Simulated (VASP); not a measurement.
All values below come from LDA (Ceperley-Alder, Perdew-Zunger), VASP's LDA PAW potentials (set 64) (plane waves; VASP).

The input files of a VASP run:

INCAR:
```
SYSTEM = Tl
PREC = Accurate; ENCUT = 500; LREAL = .FALSE.
LASPH = .TRUE.
EDIFF = 1E-6; NELM = 100; ALGO = Normal
LMAXMIX = 4
ISMEAR = 1; SIGMA = 0.1
IBRION = 2; NSW = 40; ISIF = 3
EDIFFG = -0.02; PSTRESS = 300
LWAVE = .FALSE.; LCHARG = .FALSE.
```

### KPOINTS
```
Automatic mesh
0
Gamma
14 14 8
0 0 0
```

File POSCAR:
```
Tl
1
    1.5358311018    -2.6601379484    -0.0000000000
    1.5358311018     2.6601379484    -0.0000000000
    0.0000000000    -0.0000000000     4.9298132861
Tl
2
Direct
  0.3333330000   0.6666670000   0.2500000000
  0.6666670000   0.3333330000   0.7500000000
```

POTCAR, in this order: Tl_d (LDA.64 set). Program: vasp_std.

Unless said otherwise, spin-orbit coupling is left out, though it shifts the bands of the heavy elements here.

Task: Predict the energy per atom (σ→0), volume per atom, band gap (on the k-mesh).

Result: 
```
Item                                                         Value
------------------------  ----------------------------------------
energy per atom (σ→0)                               -2.447 eV/atom
band gap (on the k-mesh)  none (metal, semimetal or under 0.01 eV)
volume per atom                                      20.17 Å³/atom
```

**OSZICAR**
```
...
   6 F= 0.26599114E+01 E0= 0.26599564E+01  d E =-.266206E-02
       N       E                     dE             d eps       ncg     rms          rms(c)
DAV:   1    -0.489473474805E+01    0.76125E-02   -0.14770E-02  4236   0.110E+00    0.120E-01
DAV:   2    -0.489427954636E+01    0.45520E-03   -0.77487E-04  4196   0.286E-01    0.559E-02
DAV:   3    -0.489417710848E+01    0.10244E-03   -0.22602E-04  4335   0.154E-01    0.335E-02
DAV:   4    -0.489417077099E+01    0.63375E-05   -0.26441E-05  4637   0.440E-02    0.326E-03
DAV:   5    -0.489417061232E+01    0.15867E-06   -0.24831E-06  2820   0.163E-02
   7 F= 0.26598193E+01 E0= 0.26598462E+01  d E =-.921711E-04
```

The compound is Tl in the hcp structure. This run relaxes it under an external pressure of 30 GPa. Symmetry was kept, so distortions that lower it aren't found.
